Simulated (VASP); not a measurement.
Computed with PBE GGA, VASP's PBE PAW potentials (set 64) (plane waves; VASP).

A VASP calculation is set up with these files.

File KPOINTS:
```
Automatic mesh
0
gamma
  4 4 1
0 0 0
```

### POSCAR
```
Si on Cu
1
    6.6515890000     0.0000000000     0.0000000000
   -3.3257950000     5.7604450000     0.0000000000
    0.0000000000     0.0000000000    30.5077790000
Cu Si
28 18
Direct
  0.9999312878   0.9999846499   0.2456504453
  0.1905357232   0.2382894650   0.3141183036
  0.2379804379   0.0475711979   0.3824283569
  0.9997615310   0.9999460431   0.4515442232
  0.1426824655   0.4284031022   0.2455913369
  0.3332932424   0.6665915115   0.3140770769
  0.3816801383   0.4764594132   0.3824033038
  0.1427020800   0.4279993698   0.4506090134
  0.2858409893   0.8571350435   0.2456154097
  0.4760845549   0.0950226014   0.3141127128
  0.5239983398   0.9041184204   0.3823564505
  0.2874342005   0.8579958662   0.4514649799
  0.4285536756   0.2858076857   0.2456356409
  0.6193301772   0.5240036460   0.3140875192
  0.6665555118   0.3334330744   0.3824814626
  0.4279251644   0.2856583942   0.4516927815
  0.5715237074   0.7142549505   0.2456325916
  0.7618115385   0.9524609730   0.3140329453
  0.8094458530   0.7626923824   0.3823587743
  0.5721994509   0.7144403241   0.4513063987
  0.7141487998   0.1427825660   0.2456230178
  0.9048422686   0.3809352257   0.3140961137
  0.9514741769   0.1899133573   0.3824572459
  0.7125813825   0.1416810840   0.4513316179
  0.8573170704   0.5716291483   0.2455919326
  0.0474406109   0.8093662163   0.3140955342
  0.0955329838   0.6191447460   0.3825786626
  0.8573694916   0.5722654477   0.4505444226
  0.4997505709   0.3332957353   0.5485821231
  0.1671748952   0.3312517201   0.5224054724
  0.5000156648   0.6666798529   0.6509265947
  0.4999608932   0.3333431045   0.6262745345
  0.1667146521   0.3333818541   0.7532322603
  0.4999663860   0.6666219454   0.7298556677
  0.8335221361   0.9997470679   0.5483724264
  0.4999814992   0.0007282428   0.5217823428
  0.8333123797   0.3333357836   0.6509131283
  0.8332231092   0.9999174064   0.6262892347
  0.4999709476   0.9999962239   0.7532365646
  0.8333434301   0.3333595129   0.7298694626
  0.1667139779   0.6669816685   0.5483649347
  0.8328739061   0.6680074321   0.5224930407
  0.1666674279   0.0000205043   0.6509294551
  0.1668217442   0.6667078285   0.6262980573
  0.8333256348   0.6666633521   0.7532265949
  0.1666838910   0.9999748590   0.7298808312
```

INCAR:
```
SYSTEM = Si on Cu
PREC = Normal
ENCUT = 350
EDIFF = 1E-5
NELM = 100
ALGO = Normal
LREAL = Auto
LASPH = .TRUE.
ISMEAR = 1
SIGMA = 0.1
GGA = PE
LMAXMIX = 4
LWAVE = .TRUE.
LCHARG = .FALSE.
NELMIN = 4
LDIPOL = .TRUE.
IDIPOL = 3
DIPOL = 0.5 0.5 0.5
SYMPREC = 1E-4
IBRION = 2
ISIF = 2
NSW = 120
EDIFFG = -0.03
```

POTCAR, in this order: Cu Si (PBE.64 set). Program: vasp_std.

Output of the run:

OSZICAR:
```
...
DAV:   8    -0.193844025350E+03    0.20426E-03   -0.50065E-03  6360   0.485E-01    0.695E-02
DAV:   9    -0.193843944892E+03    0.80458E-04   -0.10050E-03  5592   0.346E-01    0.295E-02
DAV:  10    -0.193843966625E+03   -0.21732E-04   -0.26544E-04  5720   0.181E-01    0.332E-02
DAV:  11    -0.193843959492E+03    0.71328E-05   -0.99421E-05  4480   0.738E-02
   7 F= -.19384396E+03 E0= -.19383911E+03  d E =-.221825E-01
       N       E                     dE             d eps       ncg     rms          rms(c)
DAV:   1    -0.193819953745E+03    0.24013E-01   -0.16517E+01  4632   0.888E+00    0.367E-01
DAV:   2    -0.193959978061E+03   -0.14002E+00   -0.11259E+00  7256   0.384E+00    0.153E+00
DAV:   3    -0.193865426420E+03    0.94552E-01   -0.11755E+00  7296   0.478E+00    0.616E-01
DAV:   4    -0.193852273120E+03    0.13153E-01   -0.17522E-01  6960   0.331E+00    0.325E-01
DAV:   5    -0.193850634782E+03    0.16383E-02   -0.14938E-02  7288   0.180E+00    0.244E-01
DAV:   6    -0.193850169271E+03    0.46551E-03   -0.69892E-03  5560   0.997E-01    0.173E-01
DAV:   7    -0.193850001638E+03    0.16763E-03   -0.31238E-03  5824   0.509E-01    0.991E-02
DAV:   8    -0.193849894982E+03    0.10666E-03   -0.39971E-03  6816   0.428E-01    0.672E-02
DAV:   9    -0.193849800660E+03    0.94322E-04   -0.10977E-03  5472   0.321E-01    0.281E-02
DAV:  10    -0.193849819616E+03   -0.18956E-04   -0.21451E-04  5704   0.161E-01    0.309E-02
DAV:  11    -0.193849808622E+03    0.10994E-04   -0.10158E-04  4328   0.772E-02    0.238E-02
DAV:  12    -0.193849802360E+03    0.62616E-05   -0.30278E-05  3384   0.670E-02
   8 F= -.19384980E+03 E0= -.19384467E+03  d E =-.280254E-01
       N       E                     dE             d eps       ncg     rms          rms(c)
DAV:   1    -0.193832241989E+03    0.17567E-01   -0.11810E+01  4604   0.750E+00    0.343E-01
DAV:   2    -0.193865341744E+03   -0.33100E-01   -0.33003E-01  7160   0.295E+00    0.652E-01
DAV:   3    -0.193908241140E+03   -0.42899E-01   -0.73252E-01  7568   0.224E+00    0.102E+00
DAV:   4    -0.193856883622E+03    0.51358E-01   -0.43190E-01  5576   0.420E+00    0.318E-01
DAV:   5    -0.193855096670E+03    0.17870E-02   -0.96050E-03  6048   0.178E+00    0.212E-01
DAV:   6    -0.193854947447E+03    0.14922E-03   -0.51118E-03  6512   0.923E-01    0.148E-01
DAV:   7    -0.193855111755E+03   -0.16431E-03   -0.11814E-02  5880   0.630E-01    0.122E-01
DAV:   8    -0.193854688547E+03    0.42321E-03   -0.34463E-03  6976   0.431E-01    0.541E-02
DAV:   9    -0.193854621998E+03    0.66549E-04   -0.67730E-04  5496   0.335E-01    0.238E-02
DAV:  10    -0.193854624676E+03   -0.26778E-05   -0.14985E-04  6064   0.910E-02    0.190E-02
DAV:  11    -0.193854623716E+03    0.96033E-06   -0.10344E-04  4944   0.750E-02    0.137E-02
DAV:  12    -0.193854623786E+03   -0.69835E-07   -0.26002E-05  2632   0.681E-02
   9 F= -.19385462E+03 E0= -.19384926E+03  d E =-.482143E-02
       N       E                     dE             d eps       ncg     rms          rms(c)
DAV:   1    -0.193853988327E+03    0.63539E-03   -0.74858E-01  4608   0.187E+00    0.768E-02
DAV:   2    -0.193855536301E+03   -0.15480E-02   -0.14349E-02  7312   0.718E-01    0.114E-01
DAV:   3    -0.193857485241E+03   -0.19489E-02   -0.31092E-02  6056   0.905E-01    0.230E-01
DAV:   4    -0.193855315179E+03    0.21701E-02   -0.15514E-02  5648   0.312E-01    0.646E-02
DAV:   5    -0.193855251432E+03    0.63747E-04   -0.49276E-04  5960   0.415E-01    0.425E-02
DAV:   6    -0.193855258159E+03   -0.67266E-05   -0.55262E-04  6656   0.218E-01    0.372E-02
DAV:   7    -0.193855240406E+03    0.17753E-04   -0.13754E-04  5096   0.189E-01    0.239E-02
DAV:   8    -0.193855228242E+03    0.12164E-04   -0.12183E-04  2912   0.798E-02    0.694E-03
DAV:   9    -0.193855229074E+03   -0.83126E-06   -0.24482E-05  2776   0.638E-02
  10 F= -.19385523E+03 E0= -.19384994E+03  d E =-.542671E-02
       N       E                     dE             d eps       ncg     rms          rms(c)
DAV:   1    -0.193854496566E+03    0.73168E-03   -0.16791E+00  4580   0.282E+00    0.133E-01
DAV:   2    -0.193858034801E+03   -0.35382E-02   -0.36434E-02  7056   0.881E-01    0.165E-01
DAV:   3    -0.193864957697E+03   -0.69229E-02   -0.77787E-02  5976   0.728E-01    0.400E-01
DAV:   4    -0.193858025269E+03    0.69324E-02   -0.76756E-02  5632   0.136E+00    0.128E-01
DAV:   5    -0.193857644133E+03    0.38114E-03   -0.26048E-03  6040   0.810E-01    0.728E-02
DAV:   6    -0.193857602793E+03    0.41340E-04   -0.72643E-04  7928   0.483E-01    0.517E-02
DAV:   7    -0.193857614561E+03   -0.11768E-04   -0.15485E-03  7184   0.324E-01    0.422E-02
DAV:   8    -0.193857553053E+03    0.61509E-04   -0.71702E-04  6232   0.171E-01    0.132E-02
DAV:   9    -0.193857555069E+03   -0.20162E-05   -0.50020E-05  4480   0.707E-02
  11 F= -.19385756E+03 E0= -.19385229E+03  d E =-.232600E-02
       N       E                     dE             d eps       ncg     rms          rms(c)
DAV:   1    -0.193857549283E+03    0.37699E-05   -0.66396E-03  4720   0.180E-01    0.120E-02
DAV:   2    -0.193857578376E+03   -0.29094E-04   -0.24830E-04  6568   0.119E-01    0.204E-02
DAV:   3    -0.193857597732E+03   -0.19356E-04   -0.72932E-04  3232   0.121E-01    0.300E-02
DAV:   4    -0.193857564295E+03    0.33437E-04   -0.25730E-04  3096   0.684E-02    0.982E-03
DAV:   5    -0.193857561954E+03    0.23416E-05   -0.15561E-05  2824   0.762E-02
  12 F= -.19385756E+03 E0= -.19385230E+03  d E =-.233288E-02
       N       E                     dE             d eps       ncg     rms          rms(c)
DAV:   1    -0.193856540954E+03    0.10233E-02   -0.13003E+00  4572   0.249E+00    0.117E-01
DAV:   2    -0.193862333984E+03   -0.57930E-02   -0.51440E-02  7296   0.949E-01    0.324E-01
DAV:   3    -0.193860187302E+03    0.21467E-02   -0.72071E-02  7240   0.109E+00    0.182E-01
DAV:   4    -0.193858929278E+03    0.12580E-02   -0.14851E-02  5568   0.538E-01    0.780E-02
DAV:   5    -0.193858859050E+03    0.70228E-04   -0.84802E-04  5400   0.227E-01    0.488E-02
DAV:   6    -0.193859006657E+03   -0.14761E-03   -0.18523E-03  5760   0.317E-01    0.643E-02
DAV:   7    -0.193858874966E+03    0.13169E-03   -0.14084E-03  5872   0.496E-01    0.360E-02
DAV:   8    -0.193858830025E+03    0.44941E-04   -0.17924E-04  5976   0.265E-01    0.914E-03
DAV:   9    -0.193858835599E+03   -0.55746E-05   -0.67462E-05  4808   0.483E-02
  13 F= -.19385884E+03 E0= -.19385362E+03  d E =-.127365E-02
       N       E                     dE             d eps       ncg     rms          rms(c)
DAV:   1    -0.193858834585E+03   -0.45604E-05   -0.28940E-03  4668   0.121E-01    0.752E-03
DAV:   2    -0.193858878342E+03   -0.43757E-04   -0.35550E-04  2848   0.890E-02    0.324E-02
DAV:   3    -0.193858837486E+03    0.40856E-04   -0.45727E-04  2856   0.888E-02    0.772E-03
DAV:   4    -0.193858836802E+03    0.68475E-06   -0.24261E-05  2680   0.371E-02
  14 F= -.19385884E+03 E0= -.19385361E+03  d E =-.127485E-02
       N       E                     dE             d eps       ncg     rms          rms(c)
DAV:   1    -0.193858476127E+03    0.36136E-03   -0.67088E-01  4584   0.178E+00    0.761E-02
DAV:   2    -0.193859904021E+03   -0.14279E-02   -0.14323E-02  7064   0.531E-01    0.115E-01
DAV:   3    -0.193861787654E+03   -0.18836E-02   -0.30000E-02  6008   0.692E-01    0.223E-01
DAV:   4    -0.193859613527E+03    0.21741E-02   -0.19066E-02  5648   0.544E-01    0.500E-02
DAV:   5    -0.193859594283E+03    0.19244E-04   -0.18854E-04  6560   0.115E-01    0.349E-02
DAV:   6    -0.193859663744E+03   -0.69462E-04   -0.75986E-04  5296   0.385E-01    0.476E-02
DAV:   7    -0.193859583108E+03    0.80637E-04   -0.25588E-04  5000   0.343E-01    0.175E-02
DAV:   8    -0.193859575865E+03    0.72422E-05   -0.15726E-04  5608   0.795E-02    0.833E-03
DAV:   9    -0.193859577564E+03   -0.16985E-05   -0.25011E-05  2816   0.377E-02
  15 F= -.19385958E+03 E0= -.19385438E+03  d E =-.740762E-03
```

**OUTCAR**
```
------------------------ aborting loop because EDIFF is reached ----------------------------------------
  FORCE on cell =-STRESS in cart. coord.  units (eV):
  Direction    XX          YY          ZZ          XY          YZ          ZX
  --------------------------------------------------------------------------------------
  Total       10.5584887     10.4788951      0.8784413      0.1016246     -0.0322089     -0.0221760
  in kB       14.4717253     14.3626323      1.2040134      0.1392892     -0.0441463     -0.0303950
  external PRESSURE =      10.0127903 kB  Pullay stress =       0.0000000 kB
  volume of cell :     1168.94
      direct lattice vectors                 reciprocal lattice vectors
     6.651589000  0.000000000  0.000000000     0.150340016  0.086798863  0.000000000
    -3.325795000  5.760445000  0.000000000     0.000000000  0.173597699  0.000000000
     0.000000000  0.000000000 30.507779000     0.000000000  0.000000000  0.032778525
 POSITION                                       TOTAL-FORCE (eV/Angst)
 -----------------------------------------------------------------------------------
      0.00055      0.00282      7.44095         0.002642     -0.000099      0.002121
      0.47756      1.37138      9.57665        -0.001422     -0.005300      0.000839
      1.41575      0.28457     11.74621         0.001179      0.002768     -0.000156
      6.63668      0.00795     13.94562         0.005191     -0.004101     -0.015001
     -0.47552      2.46286      7.42546        -0.000568     -0.000085     -0.010803
      0.00513      3.82971      9.53704         0.004291      0.000101      0.004062
      0.98424      2.74371     11.68085         0.000411     -0.003259     -0.003383
     -0.47045      2.45295     13.69633         0.002108      0.008160     -0.010873
     -0.94581      4.93700      7.43525        -0.001641     -0.002118     -0.003100
      2.84432      0.54177      9.57241         0.004937      0.003252     -0.006473
      0.47663      5.18885     11.66095         0.002376     -0.000677      0.003719
     -0.93548      4.92480     13.82117         0.003565     -0.004423     -0.011672
      1.89917      1.64656      7.45327         0.000241      0.001564      0.000133
      2.38544      3.02312      9.54780        -0.002302      0.003230      0.001312
      3.30976      1.91264     11.67216        -0.004624      0.007175      0.004235
      1.89910      1.64923     14.02767         0.002417     -0.005780      0.002176
      1.42893      4.11201      7.42368        -0.001268     -0.002202     -0.003203
      1.89422      5.48928      9.53070        -0.003028     -0.002489     -0.005593
      2.84332      4.42333     11.65208        -0.000152      0.003375     -0.003378
      1.44623      4.11016     13.84980         0.000373      0.006930     -0.024493
      4.26826      0.82229      7.43143         0.000374      0.001115     -0.006317
      4.75003      2.19313      9.53590        -0.002040     -0.001520      0.017029
      5.68133      1.08336     11.66078         0.000084      0.000169      0.001174
      4.25131      0.81867     13.77532        -0.000747      0.000788     -0.022774
      3.80427      3.29684      7.42275         0.003113     -0.000437     -0.008437
     -2.37232      4.66773      9.55237         0.001934      0.000453      0.007162
     -1.41748      3.57161     11.64360         0.003556      0.001527     -0.001198
      3.80063      3.31118     13.68590        -0.000530     -0.005350     -0.012361
      2.22288      1.92930     16.79210        -0.000446      0.008082      0.004702
      0.03897      1.88203     15.90184        -0.000094     -0.011040      0.012218
      1.09764      3.84600     19.90321        -0.001771     -0.007876      0.001040
      2.21772      1.92041     19.17013        -0.000410      0.000740      0.021697
      0.00380      1.91819     22.96151        -0.001607     -0.004863      0.005039
      1.10456      3.84247     22.30769         0.008070      0.000182      0.000962
      5.53134      0.00064     16.73760        -0.002889      0.007274     -0.002364
      3.31744      0.03714     15.88516        -0.001523      0.008300      0.008685
      4.44610      1.92839     19.90319         0.008630      0.001547      0.001592
      2.21642      5.75954     19.13323        -0.004058      0.005690      0.011681
      3.32500      0.00167     22.96982         0.004585      0.009372      0.015373
      4.43670      1.92018     22.31115        -0.000081     -0.012440      0.000301
     -1.10659      3.83544     16.66419        -0.006099     -0.005895      0.003313
      3.29167      3.84698     15.89840        -0.011984     -0.003629      0.007170
     -2.21542      5.74522     19.89738         0.002219     -0.007041      0.003483
     -1.10505      3.83852     19.08293        -0.001754      0.003687      0.010237
      3.32441      3.84007     22.95621        -0.009387      0.001594     -0.000587
     -2.21434      5.75809     22.30219        -0.001876      0.003549      0.000713
 -----------------------------------------------------------------------------------
    total drift:                               -0.021353      0.016980     -0.040224
  FREE ENERGIE OF THE ION-ELECTRON SYSTEM (eV)
  ---------------------------------------------------
  free  energy   TOTEN  =      -193.8595775640 eV

  energy  without entropy=     -193.8439720014  energy(sigma->0) =     -193.85437571

 reached required accuracy - stopping structural energy minimisation
```
(Selected blocks of OUTCAR.)

### CONTCAR
```
Si on Cu
   1.00000000000000
     6.6515890000000004    0.0000000000000000    0.0000000000000000
    -3.3257949999999998    5.7604449999999998    0.0000000000000000
     0.0000000000000000    0.0000000000000000   30.5077789999999993
  Cu              Si
    28    18
Direct
     0.0003269273622371    0.0004887989138559    0.2439033142875307
     0.1908302862223747    0.2380689736753075    0.3139083413854910
     0.2375433162574329    0.0494000914102000    0.3850232967415290
     0.9984483900603651    0.0013798029497559    0.4571168662281032
     0.1422848653447785    0.4275476448863541    0.2433957662347971
     0.3331867263047421    0.6648294826747093    0.3126101482899882
     0.3861207151135453    0.4763011391211156    0.3828808801419837
     0.1421858051995973    0.4258270577485663    0.4489454688594808
     0.2863327088464953    0.8570519755288241    0.2437166127905224
     0.4746402873804983    0.0940493585184014    0.3137695610742461
     0.5220428671718689    0.9007716266738948    0.3822287456862888
     0.2868274651386939    0.8549341378622162    0.4530377196445901
     0.4284412111749397    0.2858389469648774    0.2443072329839676
     0.6210308929750104    0.5248074793183528    0.3129626939702331
     0.6636040674630868    0.3320292436338252    0.3825961354321084
     0.4286616913135205    0.2863027157197964    0.4598062156743665
     0.5717429273383521    0.7138350294486954    0.2433374056923909
     0.7612399048558319    0.9529256032094681    0.3124023505300231
     0.8114041467990295    0.7678791738425853    0.3819381337268815
     0.5741826595786370    0.7135141834855204    0.4539760760760487
     0.7130636331567122    0.1427478700713739    0.2435912098508591
     0.9044805698836001    0.3807225795954060    0.3125728214514532
     0.9481650055432069    0.1880680535833887    0.3822232159324158
     0.7102021293951177    0.1421196381864075    0.4515346983902927
     0.8580955174876713    0.5723234254770112    0.2433067057239646
     0.0484995113854355    0.8103066628467352    0.3131125408957293
     0.0969069651413972    0.6200228031854771    0.3816600798722697
     0.8587935449223266    0.5748138380516919    0.4486037737368413
     0.5016490280978934    0.3349214950384471    0.5504202252233400
     0.1692169753853862    0.3267164099343692    0.5212387708807917
     0.4988482425117902    0.6676573479375082    0.6523977962566035
     0.5001014491402519    0.3333792755104081    0.6283684565034798
     0.1670690062119969    0.3329939552361996    0.7526445117588008
     0.4995811899913039    0.6670441958096558    0.7312130991408312
     0.8316371829268157    0.0001103808404961    0.5486337862454085
     0.5019682736834931    0.0064481146906655    0.5206920139204831
     0.8358094247978605    0.3347645458867207    0.6523972575372472
     0.8331383992732823    0.9998429357683923    0.6271590111276533
     0.5000258686941410    0.0002894524452101    0.7529169422151505
     0.8336824754274473    0.3333387764792489    0.7313265480923291
     0.1665479708373778    0.6658242700086966    0.5462277198754257
     0.8287833298688319    0.6678276021738586    0.5211261628060991
     0.1656117067987135    0.9973568550945239    0.6522069193358914
     0.1670461079970844    0.6663582578879458    0.6255101530497955
     0.8331064120747650    0.6666278061280976    0.7524707159260938
     0.1668922173650288    0.9995909865457435    0.7310328991001626
```

The cell is a slab of copper and silicon on one in-plane lattice, with vacuum above and below. The copper is compressed in-plane to fit the silicon, and the cell was held fixed (ISIF = 2) while the atoms relaxed, so in-plane stress remains and the energy includes this strain. The outer silicon face is bare and unreconstructed.
